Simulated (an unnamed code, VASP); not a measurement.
## HfO2: VASP beside the unnamed code

Aim: how closely do two programs agree when they are given the same cell, functional and k mesh? Of the first pair: The cell is taken from a series of runs on this material, whose earlier steps may have relaxed, scaled, displaced or heated it; both programs get it as it stands.

Calculated with the unnamed code; plane waves, with VASP 6.6.1 beside it; PBE.

## Step 1: The starting structure

The cell holds 3 atoms: 1 Hf and 2 O. Its edges and angles: a = 3.240 Å, b = 3.240 Å, c = 20.000 Å, α = 90.0°, β = 90.0°, γ = 120.0°. Vacuum lies along c.

Coordinates:

```cif
data_structure
_symmetry_space_group_name_H-M 'P 1'
_symmetry_Int_Tables_number 1
_cell_length_a 3.2400
_cell_length_b 3.2400
_cell_length_c 20.0000
_cell_angle_alpha 90.000
_cell_angle_beta 90.000
_cell_angle_gamma 120.000
_cell_volume 181.82
loop_
_atom_site_label
_atom_site_type_symbol
_atom_site_fract_x
_atom_site_fract_y
_atom_site_fract_z
_atom_site_occupancy
Hf1 Hf 0.00000 0.00000 0.50000 1
O2 O 0.33333 0.66667 0.55635 1
O3 O 0.66667 0.33333 0.44365 1
```

## Step 2: VASP: single point, PBE, pair 1

A single point takes one fixed geometry, so differences don't come from the geometry; what else differs is listed under the comparison.

Lines of VASP's logs that name or quote its potential files are left out.

INCAR reads:

```
SYSTEM = HfO2
PREC = Accurate
ENCUT = 520
EDIFF = 1E-06
NELM = 120
ISMEAR = 0
SIGMA = 0.1
LREAL = .FALSE.
ALGO = Normal
GGA = PE
NBANDS = 17
LASPH = .TRUE.
LORBIT = 11
LWAVE = .FALSE.
LCHARG = .FALSE.
ISIF = 2
LDIPOL = .TRUE.
IDIPOL = 3
DIPOL = 0.5 0.5 0.5
LVHAR = .TRUE.
GGA_COMPAT = .FALSE.
EFERMI = MIDGAP
NELMDL = -8
KPAR = 2
```

POSCAR reads:

```
HfO2
1.0
    3.2400000000      0.0000000000      0.0000000000
   -1.6200000000      2.8059200000      0.0000000000
    0.0000000000      0.0000000000     20.0000000000
Hf O
1 2
Direct
    0.0000000000      0.0000000000      0.5000000000
    0.3333333333      0.6666666667      0.5563500000
    0.6666666667      0.3333333333      0.4436500000
```

KPOINTS reads:

```
Automatic mesh
0
Gamma
6 6 1
0 0 0
```

Potentials, in the order of the species: Hf_pv and O (PBE family, release 64).

Launch:

```console
$ mpirun -np 2 vasp_std
```

Numbers of over 12 decimals in the logs are rounded to 6 here.

What it wrote:

```text
[banner, memory and clock lines left out]
running    2 mpi-ranks, on    1 nodes
 distrk:  each k-point on    1 cores,    2 groups
 distr:  one band on    1 cores,    1 groups

 POSCAR found type information on POSCAR HfO
 POSCAR found :  2 types and       3 ions
 LDA part: xc-table for (Slater+PW92), standard interpolation
 POSCAR, INCAR and KPOINTS ok, starting setup
 FFT: planning ... GRIDC
 FFT: planning ... GRID_SOFT
 FFT: planning ... GRID
 WAVECAR not read
 entering main loop
       N       E                     dE             d eps       ncg     rms          rms(c)
DAV:   1     0.132635949771E+03    0.13264E+03   -0.11098E+04   294   0.101E+03
DAV:   2    -0.172951964378E+02   -0.14993E+03   -0.14572E+03   311   0.227E+02
DAV:   3    -0.344754634585E+02   -0.17180E+02   -0.17120E+02   296   0.774E+01
DAV:   4    -0.347315312360E+02   -0.25607E+00   -0.25516E+00   338   0.103E+01
DAV:   5    -0.347357306078E+02   -0.41994E-02   -0.41969E-02   315   0.118E+00
DAV:   6    -0.347358589246E+02   -0.12832E-03   -0.12830E-03   330   0.195E-01
DAV:   7    -0.347358637333E+02   -0.48087E-05   -0.48060E-05   331   0.341E-02
DAV:   8    -0.347358639238E+02   -0.19048E-06   -0.19057E-06   316   0.686E-03    0.458E+01
DAV:   9    -0.297236606192E+02    0.50122E+01   -0.31057E+01   269   0.338E+01    0.440E+01
DAV:  10    -0.294719910680E+02    0.25167E+00   -0.15716E+00   284   0.897E+00    0.327E+01
DAV:  11    -0.294260299066E+02    0.45961E-01   -0.41829E-01   323   0.599E+00    0.108E+01
DAV:  12    -0.294043521439E+02    0.21678E-01   -0.51104E-02   313   0.195E+00    0.141E+00
DAV:  13    -0.294039571861E+02    0.39496E-03   -0.29586E-03   378   0.382E-01    0.528E-01
DAV:  14    -0.294038745374E+02    0.82649E-04   -0.96518E-05   386   0.617E-02    0.200E-01
DAV:  15    -0.294038656003E+02    0.89371E-05   -0.24087E-04   319   0.778E-02    0.121E-01
DAV:  16    -0.294039419069E+02   -0.76307E-04   -0.50926E-05   313   0.400E-02    0.271E-02
DAV:  17    -0.294040835853E+02   -0.14168E-03   -0.45611E-05   303   0.279E-02    0.428E-02
DAV:  18    -0.294041751962E+02   -0.91611E-04   -0.70720E-06   343   0.131E-02    0.183E-02
DAV:  19    -0.294042467595E+02   -0.71563E-04   -0.24527E-06   302   0.594E-03    0.115E-02
DAV:  20    -0.294042733545E+02   -0.26595E-04   -0.90357E-07   254   0.362E-03    0.518E-03
DAV:  21    -0.294042960671E+02   -0.22713E-04   -0.17721E-06   269   0.391E-03    0.263E-03
DAV:  22    -0.294043008894E+02   -0.48222E-05   -0.16932E-07   273   0.143E-03    0.513E-04
DAV:  23    -0.294043068678E+02   -0.59784E-05   -0.30061E-07   264   0.150E-03    0.114E-03
DAV:  24    -0.294043078676E+02   -0.99981E-06   -0.10654E-08   249   0.434E-04
   1 F= -.29404308E+02 E0= -.29404308E+02  d E =0.000000E+00
```

From OUTCAR (step 2):

```text
ion  position               nearest neighbor table
   1  0.000  0.000  0.500-   2 2.18   3 2.18   3 2.18   2 2.18   3 2.18   2 2.18
   2  0.333  0.667  0.556-   1 2.18   1 2.18   1 2.18
   3  0.667  0.333  0.444-   1 2.18   1 2.18   1 2.18

  LATTYP: Found a hexagonal cell.
 ALAT       =     3.2400000000
 C/A-ratio  =     6.1728395062

 Subroutine GETGRP returns: Found 12 space group operations
 (whereof 12 operations were pure point group operations)

The static configuration has the point symmetry D_3d.

 Found      7 irreducible k-points:

   k-points           NKPTS =      7   k-points in BZ     NKDIM =      7   number of bands    NBANDS=     17

   dimension x,y,z NGX =    24 NGY =   24 NGZ =  150
   dimension x,y,z NGXF=    48 NGYF=   48 NGZF=  300

   ENCUT  =  520.0 eV  38.22 Ry    6.18 a.u.   6.02  6.02 37.19*2*pi/ulx,y,z

   NELECT =      22.0000    total number of electrons

 k-points in reciprocal lattice and weights: Automatic mesh
   0.00000000  0.00000000  0.00000000       0.028
   0.16666667  0.00000000  0.00000000       0.167
   0.33333333  0.00000000  0.00000000       0.167
   0.50000000  0.00000000  0.00000000       0.083
   0.16666667  0.16666667  0.00000000       0.167
   0.33333333  0.16666667  0.00000000       0.333
   0.33333333  0.33333333  0.00000000       0.056

 dipolmoment           0.000000      0.000000     -0.000000 electrons x Angstroem

 average (electrostatic) potential at core
       1 -47.3938       2 -79.3962       3 -79.3962

 E-fermi :  -4.3518

 k-point     1 :       0.0000    0.0000    0.0000
  band No.  band energies     occupation
    ...
      7      -9.0393      2.00000
      8      -9.0393      2.00000
      9      -6.7624      2.00000
     10      -6.4896      2.00000
     11      -6.4896      2.00000
     12      -1.5078      0.00000
     13      -1.5078      0.00000
     14      -0.8189      0.00000
     15       0.0542      0.00000
     16       1.5757      0.00000
    ...

 k-point     2 :       0.1667    0.0000    0.0000
  band No.  band energies     occupation
    ...
      7      -9.0430      2.00000
      8      -8.8030      2.00000
      9      -7.4162      2.00000
     10      -6.7826      2.00000
     11      -6.4435      2.00000
     12      -1.7585      0.00000
     13      -0.9571      0.00000
     14      -0.3529      0.00000
     15       0.5782      0.00000
     16       1.4814      0.00000
    ...

 k-point     3 :       0.3333    0.0000    0.0000
  band No.  band energies     occupation
    ...
      7      -8.6084      2.00000
      8      -8.4834      2.00000
      9      -7.7749      2.00000
     10      -7.0602      2.00000
     11      -6.5034      2.00000
     12      -2.1564      0.00000
     13      -0.1143      0.00000
     14       0.1114      0.00000
     15       1.6155      0.00000
     16       2.8789      0.00000
    ...

  Total       -3.2264406     -3.2264352     -5.8194780      0.0000000     -0.0000000      0.0000000
  in kB      -28.4304648    -28.4304180    -51.2795637      0.0000000     -0.0000000      0.0000000
  external PRESSURE =     -36.0468155 kB  Pullay stress =       0.0000000 kB

  energy-cutoff  :      520.00
  volume of cell :      181.82
      direct lattice vectors                 reciprocal lattice vectors
     3.240000000  0.000000000  0.000000000     0.308641975  0.178194674  0.000000000
    -1.620000000  2.805920000  0.000000000     0.000000000  0.356389348  0.000000000
     0.000000000  0.000000000 20.000000000     0.000000000  0.000000000  0.050000000

 POSITION                                       TOTAL-FORCE (eV/Angst)
 -----------------------------------------------------------------------------------
      0.00000      0.00000     10.00000         0.000000     -0.000000      0.000000
     -0.00000      1.87061     11.12700        -0.000000     -0.000000     -2.561550
      1.62000      0.93531      8.87300        -0.000000      0.000000      2.561550
 -----------------------------------------------------------------------------------
    total drift:                                0.000000      0.000000     -0.000000

  FREE ENERGIE OF THE ION-ELECTRON SYSTEM (eV)
  ---------------------------------------------------
  free  energy   TOTEN  =       -29.4043078676 eV

  energy  without entropy=      -29.4043078676  energy(sigma->0) =      -29.40430787

 vacuum level on the upper side and lower side of the slab         2.150         2.150

 total charge
# of ion       s       p       d       tot
------------------------------------------
    1        0.296   6.562   1.369   8.227
    2        1.566   3.426   0.000   4.992
    3        1.566   3.426   0.000   4.992
--------------------------------------------------
tot          3.428  13.414   1.369  18.212

[... 3 further parts left out ...]
```

The run ends at a pressure of -3.60 GPa, with forces up to 2.6 eV/Å.

## Step 3: unnamed code: single point, PBE, pair 1

The unnamed code runs on its PAW soft_1 files.

The same cell, functional, mesh and smearing now go to the unnamed code, which takes its cutoff from its data sets.

input.yaml reads:

```yaml
crystal:
  lattice:
    - [3.24, 0.0, 0.0]
    - [-1.62, 2.80592, 0.0]
    - [0.0, 0.0, 20.0]
  atoms:
    - { symbol: Hf, position: [0.0, 0.0, 0.5] }
    - { symbol: O, position: [0.333333, 0.666667, 0.55635] }
    - { symbol: O, position: [0.666667, 0.333333, 0.44365] }
  periodic: [true, true, false]
kpoints:
  mp_grid: { grid: [6, 6, 1] }
hamiltonian:
  xc: pbe
  pseudopotentials: { kind: paw, paw: { folder: soft_1 } }
scf:
  occupations: { method: gaussian, width: 0.1 }
output:
  forces: true
  stress: true
  eigenvalues: true
```

Launch:

```console
$ dft run input.yaml --threads 4 --pin off --max-ram 16384MiB --backend cpu --events-out ev --progress --plain --runs-dir out
```

What it wrote:

```text
Warning: crystal.periodic: the lattice vector that does not repeat stood 0.000° off the slab's normal, 20.000 Å along it as the deck builds it. The run solves the slab on a vector along the normal, 28.308 Å long, with every atom where it was (on the deck's vector they left 17.75 Å outside them, and the widest stretch free of ions among them is 1.13 Å). A fractional position that the run reports is one of the run's ce [...]
Warning: the atoms were moved onto the symmetric positions of the space group found under crystal.symmetry.tolerance 1.0e-5 (fractional; no operation is sought that the atoms, as they stand in a round, miss by more than twice it, and no atom is moved by as much as it), and the run uses the moved positions. Before a round's move an operation carried an atom to 3.24e-6 Å from where it should land, the largest such dist [...]
crystal.periodic: the lattice vector that does not repeat stood 0.000° off the slab's normal, 20.000 Å along it as the deck builds it. The run solves the slab on a vector along the normal, 28.308 Å long, with every atom where it was (on the deck's vector they left 17.75 Å outside them, and the widest stretch free of ions among them is 1.13 Å). A fractional position that the run reports is one of the run's cell, which [...]
Engine: dft, aarch64-unknown-linux-gnu
Pseudopotentials: kind: paw
Pseudopotential: Hf, paw, valence charge 26, recommended cutoff 420 eV (normal), soft_1/Hf.paw
Pseudopotential: O, paw, valence charge 6, recommended cutoff 420 eV (normal), soft_1/O.paw
Functional definition: PBE
  parameter kappa = 0.804
  parameter beta = 0.066725
  exchange = pbe_x(kappa = kappa, mu = beta*pi^2/3)
  correlation = pbe_c(beta = beta)
Crystal: 3 atoms, lattice volume = 257.353 Å³
Basis set: ecut = 420 eV, 5147 PW (Γ), exchange–correlation on 48×48×384 points (8 copies of the dense FFT grid, shifted against one another)
Bands: 23, of which v1, the nominal top of the filled ones, is band 19 counted from 1 (18 counted from 0)
Symmetry: 12 space group operations
Space group: P-3m1 (ITA 164), of the structure as read, at distance tolerance 6.4e-5 Å
k-points: 7 of 36
Non-local potential: Hf, projectors of the file, l = 0: 3, l = 1: 2, l = 2: 2, l = 3: 3
Non-local potential: O, projectors of the file, l = 0: 2, l = 1: 2, l = 2: 1
PAW form: soft (Blöchl's): semilocal exchange-correlation on the pseudo side does not see the compensation charge
PAW one-centre angular grid: Hf, 590 points (default); XC on 64 Gauss nodes
PAW one-centre angular grid: O, 110 points (default); XC on 64 Gauss nodes
Initial density: superposition of atomic densities (neutral atoms: chi_scale 0, normalization atom)
Initial wavefunctions: pseudopotential atomic-orbital guess
Functional: x = pbe(κ = 0.804, μ = 0.219515), c = pbe(β = 0.066725)
SCF iter   1: F=—  HF=-16865.239198 eV  |F-HF|=—  |Δ(HF+E_count)|=         —  Δρ=7.09e-2  dr2=1.48e1  ethr=3.10e-3  ⟨swp⟩=9.1  Hψ=1008  notcnv=0
preconditioner: auto → none  [insulator: Δε(μ)=6.688 eV  Ē_g=17.564 eV  σ=0.100 eV  W_gap=1.00  n_scr=16 (ndim 8)  ℏωp=13.9 eV  f_vac=0.806  D(μ)=0.00/eV (n_scr^D=0)  ε∞_Penn≈1.6]
SCF iter   2: F=—  HF=-16864.161359 eV  |F-HF|=—  |Δ(HF+E_count)|=    1.08e0  Δρ=7.65e-2  dr2=1.34e1  ethr=3.10e-3  ⟨swp⟩=5.1  Hψ=596  notcnv=0
SCF iter   3: F=—  HF=-16861.538725 eV  |F-HF|=—  |Δ(HF+E_count)|=    2.62e0  Δρ=1.23e-2  dr2=3.94e-1  ethr=3.10e-3  ⟨swp⟩=5.0  Hψ=518  notcnv=0
SCF iter   4: F=—  HF=-16861.476784 eV  |F-HF|=—  |Δ(HF+E_count)|=   6.19e-2  Δρ=4.62e-3  dr2=4.92e-2  ethr=1.04e-3  ⟨swp⟩=3.7  Hψ=406  notcnv=0
SCF iter   5: F=—  HF=-16861.471379 eV  |F-HF|=—  |Δ(HF+E_count)|=   5.40e-3  Δρ=1.69e-3  dr2=1.17e-2  ethr=1.30e-4  ⟨swp⟩=2.7  Hψ=312  notcnv=0
SCF iter   6: F=—  HF=-16861.468905 eV  |F-HF|=—  |Δ(HF+E_count)|=   2.47e-3  Δρ=6.02e-4  dr2=1.69e-3  ethr=3.09e-5  ⟨swp⟩=3.3  Hψ=354  notcnv=0
SCF iter   7: F=—  HF=-16861.468487 eV  |F-HF|=—  |Δ(HF+E_count)|=   4.18e-4  Δρ=3.44e-4  dr2=5.01e-4  ethr=4.44e-6  ⟨swp⟩=3.0  Hψ=325  notcnv=0
SCF iter   8: F=—  HF=-16861.468343 eV  |F-HF|=—  |Δ(HF+E_count)|=   1.43e-4  Δρ=3.29e-5  dr2=3.90e-6  ethr=1.32e-6  ⟨swp⟩=3.7  Hψ=363  notcnv=0
SCF iter   9: F=—  HF=-16861.468354 eV  |F-HF|=—  |Δ(HF+E_count)|=   1.09e-5  Δρ=7.68e-6  dr2=2.07e-7  ethr=1.03e-8  ⟨swp⟩=3.9  Hψ=433  notcnv=0
SCF iter  10: F=-16861.468354 eV  HF=-16861.468354 eV  |F-HF|=2.87e-9  |Δ(HF+E_count)|=   2.89e-8  Δρ=9.86e-7  dr2=2.17e-9  ethr=2.63e-10  ⟨swp⟩=13.1  Hψ=1207  notcnv=0
SCF 1 converged in 10 iterations: F = -16861.468354 eV  dr2 = 2.17e-9
  greatest PAW one-centre occupation: 0.999 electrons in one spin orbital (limit 2), on the Hf atom at site 0 (counted from 0), in its partial waves of l = 0
SCF converged after 10 iterations
Free energy (F): -16861.468354 eV
Harris-Foulkes:  -16861.468354 eV  (|F-HF|=2.87e-9)
Internal energy: -16861.468354 eV  (E = F + TS)
E sigma→0 (E₀):  -16861.468354 eV
Fermi energy:    -6.459426 eV
--- Per-component energies (eV) ---
  E_band       = -844.187072
  E_kinetic    = 734.152182
  E_local      = -95997.336037  (includes V_loc(G=0)·N_el)
  E_nonlocal   = 167.012776
  E_hartree    = 47416.183014
  E_xc         = -407.339424
  E_vxc        = -434.278519  (∫ρ·V_xc dr)
  E_paw        = -8022.941661  (= ΣΔE_a)
  E_vpaw       = -146.100194  (= ΣTr[D̂ρ^β])
  E_aug_tail   = 0.001654  (compensation charges beyond the density's cutoff)
  E_ewald      = 39248.799140
  E_smearing   = -0.000000  (= −TS)
  E_closure    = 0.000000  (closes the sum)
  Σ components = -16861.468354   (vs F -16861.468354, Δ=0.00e0)
--- Forces (eV/Å), atoms counted from 1 ---
  atom   1  Hf     0.00000000     0.00000000     0.00000000
  atom   2  O     -0.00000000    -0.00000000    -2.37836859
  atom   3  O      0.00000000     0.00000000     2.37836859
  max |Σ_I F_I| component: 9.25e-18 eV/Å
--- 2D stress c σ (N/m, compression-positive) ---
       -4.570825       0.000000       0.000000
        0.000000      -4.570825       0.000000
        0.000000       0.000000       0.000000
  P = ½ c Tr σ = -4.5708 N/m
--- Band table (eV; the first three rows and the last of 7) ---
  k-point 0: bands = [... 15 lower, -11.1711, -8.8476, -8.5698, -8.5698, -3.5962, -3.5962, -2.9376, -2.0569]
  k-point 1: bands = [... 15 lower, -10.9294, -9.5067, -8.8728, -8.5410, -3.8503, -3.0425, -2.4504, -1.5527]
  k-point 2: bands = [... 15 lower, -10.6110, -9.9036, -9.1604, -8.6153, -4.2571, -2.2048, -1.9700, -0.4906]
  k-point 6: bands = [... 15 lower, -10.9249, -9.5529, -9.5529, -9.1540, -3.1438, -2.6331, -2.6331, 0.9154]
```

Wall time 1.8 s (4 threads of Arm Neoverse V1, shared host); peak memory 0.51 GiB.

Reading the cycles: dr2 is the Hartree energy of the density residual (eV), the measure of convergence; HF is the Harris–Foulkes estimate of the energy, which meets the free energy F at convergence.

## Step 4: Comparison

Known differences besides the potentials themselves: the unnamed code cuts the interaction across the vacuum, VASP repeats the sheet with a dipole correction (LDIPOL); the data sets hold 38 valence electrons in the unnamed code (on its PAW soft_1 files) and 22 in VASP; the cutoff is 420 eV in the unnamed code and 520 eV in VASP. Total energies have different zeros and are not compared.

The two programs side by side:

```
              quantity  unnamed  VASP  difference
gap on the k mesh (eV)   4.009  4.003      +0.006
```

Forces (eV/Å; atoms numbered as in POSCAR):

```
atom       unnamed x, y, z          VASP x, y, z
 Hf1   0.000, 0.000, 0.000   0.000, 0.000, 0.000
  O2  0.000, 0.000, -2.378  0.000, 0.000, -2.562
  O3   0.000, 0.000, 2.378   0.000, 0.000, 2.562
```

The forces differ by 86 meV/Å r.m.s., which is 7.2 % of the r.m.s. force of 1.208 eV/Å (both taken over all components). A gap on the mesh is an upper bound, since the band edges may lie between its points; neither run holds spin-orbit coupling, which can move the band edges of a compound of Hf. Where the cell holds vacuum, a pressure given here is an average over it and none of the material.

## Step 5: What the set-up changes

Further runs change the set-up of one program: the unnamed code's method, potentials or start, or VASP's data sets, cutoff or form of LDA. The table gives the unnamed code less VASP for each quantity, since a change that brings one quantity closer may part another.

```
                                run  r.m.s. force difference (meV/Å)  gap on the k mesh (eV)
                           as above                               86                  0.0064
VASP with the data sets Hf_sv and O                               60                  0.0042
```

## Step 6: unnamed code: relaxation, PBE

This run makes the geometry at which the two programs are then compared.

The structure compared here is the end of the unnamed-code relaxation.

input.yaml, the sections that differ from step 3:

```yaml
crystal:
  lattice:
    - [3.1548117801, 0.0, 0.0]
    - [-1.57740589, 2.7321471457, 0.0]
    - [0.0, 0.0, 28.308]
  atoms:
    - { symbol: Hf, position: [0.0, 0.0, 0.3532570298] }
    - { symbol: O, position: [0.3333333333, 0.6666666667, 0.3886040818] }
    - { symbol: O, position: [0.6666666667, 0.3333333333, 0.3179099778] }
  periodic: [true, true, false]
kpoints:
  mp_grid: { grid: [9, 9, 1] }
scf:
  occupations: { method: fixed }
relax:
  adjacent_minimum: "off"
  f_tol: 0.001
  max_steps: 60
# hamiltonian, output: as in step 3
```

What it wrote:

```text
[...]
--- Relaxed structure (4 steps of the walk, 4 accepted, 0 SCFs on fresh bases) ---
  F+E_penalty+E_count = -16861.73423693 eV   max|allowed force component| = 3.323e-4 eV/Å
  cell:  # Å, volume = 243.9983 Å³
    - [3.154812, -2.886749485392085e-11, 0.0]
    - [-1.577406, 2.732147, 0.0]
    - [0.0, 0.0, 28.308]
  atoms:
    - { symbol: Hf, position: [0, 0, 0.3532570298] }
    - { symbol: O, position: [0.333333, 0.666667, 0.389152] }
    - { symbol: O, position: [0.666667, 0.333333, 0.317362] }
[key lines of the parts left out:]
SCF converged after 4 iterations
Free energy (F): -16861.734237 eV
Fermi energy:    -8.162625 eV
P = ½ c Tr σ = 6.6557 N/m
```

Wall time 5.9 s (4 threads of Arm Neoverse V1, shared host); peak memory 0.53 GiB.

[end of part 1 of 2]

[Lines on the potential files, build, host, timing and source positions are cut from VASP's logs without a mark.]

[Logs are printed without paths, hosts, clocks, repeated set-up lines and the standing remarks that a program may print on its own settings, such as how far it seeks lower states.]

[Hosts, paths, dates, database ids (printed as entryN), source tags and the programs' standing remarks are cut or masked in the printed files.]

[VASP runs that did not converge can be left out without a line of their own.]
